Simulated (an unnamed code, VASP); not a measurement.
## SrAgI3: VASP beside the unnamed code

```xyz
5
Lattice="5.4350 0.0000 0.0000 0.0000 5.4350 0.0000 0.0000 0.0000 5.4350" Properties=species:S:1:pos:R:3 pbc="T T T"
Sr    0.0000    0.0000    0.0000
Ag    2.7175    2.7175    2.7175
I     2.7175    2.7175    0.0000
I     0.0000    2.7175    2.7175
I     2.7175    0.0000    2.7175
```

Change from the starting cell: species swapped into the PrCrO3 type (Pm-3m, No. 221).

Alike in both runs: task single point; functional PBE; k mesh 4 × 4 × 4; occupations gaussian, width 0.1 eV; no spin polarisation.

|  | VASP | unnamed code |
| --- | --- | --- |
| version | VASP 6.6.1 | unnamed code |
| potentials or method | VASP PAW PBE potentials, release 64 (Sr_sv, Ag, I) | scalar-relativistic, plane waves, PAW |
| plane-wave cutoff (eV) | 520 | 420 |
| valence electrons in the cell | 42 | 80 |

|  | VASP | unnamed code | unnamed code less VASP |
| --- | --- | --- | --- |
| gap on the k mesh at the Fermi level (eV) | none | none | - |
| pressure (GPa) | 8.0 | 8.0 | +0.03 |

A gap of «none» marks a metal or a gap that the smearing closes. The two sets of potentials don't hold the same shells in valence.

Spin-orbit coupling is left out, which matters for the levels of I.

How long it took:

- unnamed code: 8.5 s of wall time on 1 thread of an Intel Xeon Platinum 8259CL (Skylake/Cascade Lake), started by `dft run input.yaml --threads 1 --pin off --max-ram 2560MiB --backend cpu --events-out ev --progress --plain --runs-dir out`.

Each run was timed once on a host shared with other jobs, which can slow it. A time includes anything else that the run computed. The unnamed code was a development build.
